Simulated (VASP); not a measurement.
The cell holds one K (bcc) (111) slab, with vacuum along c, ions free to move until forces fall under 0.03 eV/Å, no reconstruction beyond this cell, dipole correction on.

Given:

```xyz
6
Lattice="7.3676 0.0000 0.0000 -3.6838 6.3805 0.0000 0.0000 0.0000 23.8237" Properties=species:S:1:pos:R:3 pbc="T T T"
K      0.0000     4.2537     8.4048
K      7.3676     0.0000     9.7652
K      3.6838     2.1268    10.8937
K      0.0000     4.2537    12.9300
K      3.6838     6.3805    14.0585
K      3.6838     2.1268    15.4189
```

Level of theory: PBEsol GGA, VASP's PBE PAW potentials (set 64) (plane waves; VASP). Numerical set-up: 400 eV cut-off, 5×5×1 Γ-centred mesh, first-order Methfessel-Paxton smearing of 0.10 eV, potentials K_sv.

Slab and bulk use different k-meshes, so the surface energy is good to a few per cent at best.

Task: Predict its surface energy, work function, band gap (on the k-mesh).

Result: 
```json
{
  "surface_energy": "0.16 J/m^2",
  "work_function": "2.13 eV",
  "band gap (on the k-mesh)": "none (metal, semimetal or under 0.01 eV)"
}
```

The cell is a thin slab with vacuum, built from K (bcc): (111) face.
